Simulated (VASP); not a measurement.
OSZICAR of a VASP run on CrO2 (rutile):

OSZICAR:
```
       N       E                     dE             d eps       ncg     rms          rms(c)
DAV:   1     0.612604653371E+03    0.61260E+03   -0.26630E+04  6216   0.171E+03
DAV:   2     0.511514987178E+01   -0.60749E+03   -0.56718E+03  6906   0.508E+02
DAV:   3    -0.577281921961E+02   -0.62843E+02   -0.60373E+02  7013   0.165E+02
DAV:   4    -0.592144037423E+02   -0.14862E+01   -0.14342E+01  7620   0.249E+01
DAV:   5    -0.592505601030E+02   -0.36156E-01   -0.36135E-01  7569   0.381E+00    0.384E+01
DAV:   6    -0.507608493702E+02    0.84897E+01   -0.12765E+02  7062   0.978E+01    0.361E+01
DAV:   7    -0.453716697398E+02    0.53892E+01   -0.68968E+01  7520   0.837E+01    0.168E+01
DAV:   8    -0.445189200125E+02    0.85275E+00   -0.42162E+00  7188   0.179E+01    0.705E+00
DAV:   9    -0.443490248566E+02    0.16990E+00   -0.17702E+00  8129   0.142E+01    0.362E+00
DAV:  10    -0.443616520914E+02   -0.12627E-01   -0.54530E-01  7681   0.638E+00    0.168E+00
DAV:  11    -0.443689592275E+02   -0.73071E-02   -0.35672E-02  8119   0.129E+00    0.119E+00
DAV:  12    -0.443667077530E+02    0.22515E-02   -0.39726E-03  8165   0.633E-01    0.711E-01
DAV:  13    -0.443658127189E+02    0.89503E-03   -0.64785E-03  8703   0.771E-01    0.230E-01
DAV:  14    -0.443658247695E+02   -0.12051E-04   -0.52159E-04  7970   0.221E-01    0.903E-02
DAV:  15    -0.443658571243E+02   -0.32355E-04   -0.84064E-05  8137   0.634E-02    0.571E-02
DAV:  16    -0.443658905569E+02   -0.33433E-04   -0.67432E-05  7855   0.552E-02    0.501E-02
DAV:  17    -0.443658835818E+02    0.69751E-05   -0.34893E-05  8200   0.650E-02    0.196E-02
DAV:  18    -0.443658857568E+02   -0.21750E-05   -0.16767E-05  8554   0.399E-02    0.128E-02
DAV:  19    -0.443658863863E+02   -0.62946E-06   -0.29847E-06  4616   0.116E-02
   1 F= -.44365886E+02 E0= -.44365679E+02  d E =-.443659E+02  mag=     4.0000
```

Which electronic solver shows in the log?

It is blocked Davidson (ALGO = Normal, or the opening steps of other solvers). The INCAR had ALGO = Normal.

How was spin treated?

Collinear spin (ISPIN = 2): the summary line carries one mag value, 4.00 μB in the cell.

Can the final energy be trusted as converged?

The run converged. It stopped with EDIFF = 1E-6, NELM = 100, NSW = 60 and EDIFFG = -0.02 after 1 ionic step (PBE GGA + U (Dudarev), plane waves, VASP's PBE PAW potentials (set 64)). The moments were started parallel, and other spin orders were not tried in this run.

The compound is CrO2 in the rutile structure. It was relaxed first, which changed the volume by +5 %. The start is the result of an earlier pass. The solution is gapless, as expected for CrO2, a half-metallic ferromagnet; the whole-number moment fits this.
